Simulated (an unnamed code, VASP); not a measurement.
# Cross-check of Te2W (1T WTe2 monolayer) between VASP and the unnamed code, part 2 of 2

One calculation is typed for both programs; each brings its own data sets. How far apart do they land? Of the first pair: The structure shown is the end of the unnamed-code relaxation below.

VASP 6.6.1 and the unnamed code.

So far: Starting point; the unnamed code: relaxation, PBE; VASP: single point, PBE, cell relaxed in part, pair 1; Differences; Other set-ups.

## (7) VASP: single point, PBE, start cell, pair 2

Level of this step: PBE, no spin polarisation; plane waves and PAW (W, Te) (VASP).

The same cell, functional, mesh and smearing now go to VASP, with its own data sets.

Input file INCAR:

```
SYSTEM = Te2W
PREC = Accurate
ENCUT = 520
EDIFF = 1E-06
NELM = 120
ISMEAR = -1
SIGMA = 0.05
LREAL = .FALSE.
ALGO = Normal
GGA = PE
NBANDS = 15
LASPH = .TRUE.
LORBIT = 11
LWAVE = .FALSE.
LCHARG = .FALSE.
ISIF = 2
GGA_COMPAT = .FALSE.
```

Input file POSCAR:

```
Te2W
1.0
    3.5404160000      0.0000000000      0.0000000000
   -1.7702080000      3.0660900000      0.0000000000
    0.0000000000      0.0000000000     16.4600000000
W Te
1 2
Direct
    0.0000000000      0.0000000000      0.5000000000
    0.3333333333      0.6666666667      0.6116615431
    0.6666666667      0.3333333333      0.3883384569
```

Input file KPOINTS:

```
Automatic mesh
0
Gamma
8 8 1
0 0 0
```

PAW data sets: W and Te (PBE family, release 64).

Started as:

```
> mpirun -np 1 vasp_std
```

Numbers of over 12 decimals in the logs are rounded to 6 here.

Output:

```text
[... set-up lines as in an earlier step ...]
 entering main loop
       N       E                     dE             d eps       ncg     rms          rms(c)
DAV:   1     0.968827982098E+02    0.96883E+02   -0.57949E+03   300   0.877E+02
DAV:   2    -0.108663603655E+02   -0.10775E+03   -0.10085E+03   462   0.157E+02
DAV:   3    -0.194369589527E+02   -0.85706E+01   -0.84538E+01   419   0.492E+01
DAV:   4    -0.196441954281E+02   -0.20724E+00   -0.20684E+00   417   0.928E+00
[...]
DAV:  18    -0.189085848152E+02   -0.21006E-04   -0.16599E-06   308   0.672E-03    0.449E-03
DAV:  19    -0.189085867816E+02   -0.19664E-05   -0.21053E-07   311   0.396E-03    0.196E-03
DAV:  20    -0.189085869417E+02   -0.16013E-06   -0.23876E-08   255   0.786E-04
   1 F= -.18908587E+02 E0= -.18901365E+02  d E =-.144435E-01
```

Hardware: 1 MPI rank of AMD EPYC 9R45 (Zen 5), shared host.

From OUTCAR (step 7):

```text
  Total       -0.3577242     -0.3577242      0.1042014     -0.0000000      0.0000000     -0.0000000
  in kB       -3.2076719     -3.2076714      0.9343616     -0.0000000      0.0000000     -0.0000000
  external PRESSURE =      -1.8269939 kB  Pullay stress =       0.0000000 kB

 POSITION                                       TOTAL-FORCE (eV/Angst)
 -----------------------------------------------------------------------------------
      0.00000      0.00000      8.23000        -0.000000      0.000000     -0.000000
     -0.00000      2.04406     10.06795         0.000000     -0.000000      0.031462
      1.77021      1.02203      6.39205        -0.000000      0.000000     -0.031462
 -----------------------------------------------------------------------------------
    total drift:                                0.000000     -0.000000      0.000000

  FREE ENERGIE OF THE ION-ELECTRON SYSTEM (eV)
  ---------------------------------------------------
  free  energy   TOTEN  =       -18.9085869417 eV

  energy  without entropy=      -18.8941434033  energy(sigma->0) =      -18.90136517

[... 3 further parts left out ...]
[key lines of the parts left out:]
E-fermi :   0.9734
```

## (8) Differences

What differs besides the data sets and the points named for the pairs above, as far as they apply: the data sets hold 46 valence electrons in the unnamed code (on its PAW soft_1 files) and 18 in VASP; the cutoff is 420 eV in the unnamed code and 520 eV in VASP. Total energies have different zeros and are not compared.

The largest component of a force difference here is 71 meV/Å. Where the cell holds vacuum, a pressure given here is an average over it and none of the material.

## (9) the unnamed code: relaxation, PBE

This run makes the geometry at which the two programs are then compared.

The structure compared here is the end of the unnamed-code relaxation.

This is the run of step 6 again, met here at its other cell.

## (10) VASP: single point, PBE, cell relaxed in part, pair 3

The same cell, functional, mesh and smearing now go to VASP, with its own data sets.

INCAR: that of step 7 with these lines changed.

```diff
@@ -2,3 +2,3 @@
 PREC = Accurate
-ENCUT = 520
+ENCUT = 600
 EDIFF = 1E-06
```

Input file POSCAR:

```
Te2W
1.0
    3.5144039716      0.0000000000      0.0000000000
   -1.7572019858      3.0435631186      0.0000000000
    0.0000000000      0.0000000000     16.4600000000
W Te
1 2
Direct
    0.0000000000      0.0000000000      0.5000000000
    0.3333333333      0.6666666667      0.6130543236
    0.6666666667      0.3333333333      0.3869456764
```

KPOINTS is that of step 7.

Started as:

```
> mpirun -np 1 vasp_std
```

Output:

```text
[... set-up lines as in an earlier step ...]
 entering main loop
       N       E                     dE             d eps       ncg     rms          rms(c)
DAV:   1     0.108029385453E+03    0.10803E+03   -0.65832E+03   300   0.101E+03
DAV:   2    -0.883757408455E+01   -0.11687E+03   -0.10857E+03   460   0.170E+02
DAV:   3    -0.193687705182E+02   -0.10531E+02   -0.10376E+02   426   0.552E+01
DAV:   4    -0.196470773823E+02   -0.27831E+00   -0.27793E+00   403   0.107E+01
[...]
DAV:  18    -0.189124292162E+02   -0.26249E-04   -0.18666E-06   322   0.710E-03    0.428E-03
DAV:  19    -0.189124307441E+02   -0.15279E-05   -0.15927E-07   304   0.371E-03    0.246E-03
DAV:  20    -0.189124309128E+02   -0.16871E-06   -0.17648E-08   262   0.755E-04
   1 F= -.18912431E+02 E0= -.18905553E+02  d E =-.137549E-01
```

From OUTCAR (step 10):

```text
  Total       -0.2423524     -0.2423524     -0.2838027     -0.0000000     -0.0000000      0.0000000
  in kB       -2.2054343     -2.2054343     -2.5826366     -0.0000000     -0.0000000      0.0000000
  external PRESSURE =      -2.3311684 kB  Pullay stress =       0.0000000 kB

 POSITION                                       TOTAL-FORCE (eV/Angst)
 -----------------------------------------------------------------------------------
      0.00000      0.00000      8.23000        -0.000000      0.000000      0.000000
     -0.00000      2.02904     10.09087         0.000000      0.000000     -0.075033
      1.75720      1.01452      6.36913        -0.000000     -0.000000      0.075033
 -----------------------------------------------------------------------------------
    total drift:                               -0.000000     -0.000000     -0.000000

  FREE ENERGIE OF THE ION-ELECTRON SYSTEM (eV)
  ---------------------------------------------------
  free  energy   TOTEN  =       -18.9124309128 eV

  energy  without entropy=      -18.8986759641  energy(sigma->0) =      -18.90555344

[... 1 part as in an earlier step ...]

[... 2 further parts left out ...]
[key lines of the parts left out:]
E-fermi :   1.0414
```

The gap is under twice the smearing width, so the edge states are partly filled and the run can't tell a small gap from a semimetal.

## (11) Comparison

What differs besides the data sets and the points named for the pairs above, as far as they apply: the data sets hold 46 valence electrons in the unnamed code (on its PAW soft_1 files) and 18 in VASP. Total energies have different zeros and are not compared.

Compared:

| quantity | unnamed code | VASP | difference |
| --- | --- | --- | --- |
| pressure (GPa) | 0.00 | -0.23 | +0.23 |

Forces (eV/Å; atoms numbered as in POSCAR):

| atom | unnamed code x, y, z | VASP x, y, z |
| --- | --- | --- |
| W1 | 0.000, 0.000, 0.000 | 0.000, 0.000, 0.000 |
| Te2 | 0.000, 0.000, -0.003 | 0.000, 0.000, -0.075 |
| Te3 | 0.000, 0.000, 0.003 | 0.000, 0.000, 0.075 |

The forces differ by 34 meV/Å r.m.s., where the r.m.s. force is 0.001 eV/Å in the unnamed code and 0.035 eV/Å in VASP: the atoms lie near their places of rest in the unnamed code, so a percentage would say little (all taken over all components). Where the cell holds vacuum, a pressure given here is an average over it and none of the material.

## (12) Summary of results

| Quantity | Value |
| --- | --- |
| r.m.s. force difference (single point, PBE, cell relaxed in part, pair 1) | 33 meV/Å |
| r.m.s. force difference (single point, PBE, start cell, pair 2) | 33 meV/Å |
| r.m.s. force difference (single point, PBE, cell relaxed in part, pair 3) | 34 meV/Å |

The r.m.s. force difference is 34 meV/Å (single point, PBE, cell relaxed in part, pair 3), beyond the 12 meV/Å picked in this series as the mark of a large difference. The data sets hold unlike numbers of valence electrons (46 in the unnamed code and 18 in VASP), so part of the differences may come from the potentials. Single point, PBE, cell relaxed in part, pair 1, VASP with the data sets W and Te_sv_GW: the difference in pressure goes from 0.23 to 0.52 GPa; the difference in gap on the k mesh goes from -0.0080 to -0.0056 eV. What causes the difference of the single point, PBE, start cell, pair 2 pair stays open here. What causes the difference of the single point, PBE, cell relaxed in part, pair 3 pair stays open here. Such differences can come from data sets, numerical settings and the points named under the comparisons, not from the functional's error against experiment.

[Lines on the potential files, build, host, timing and source positions are cut from VASP's logs without a mark.]

[Logs are printed without paths, hosts, clocks, repeated set-up lines and the standing remarks that a program may print on its own settings, such as how far it seeks lower states.]

[Hosts, paths, dates, database ids (printed as entryN), source tags and the programs' standing remarks are cut or masked in the printed files.]

[VASP runs that did not converge can be left out without a line of their own.]
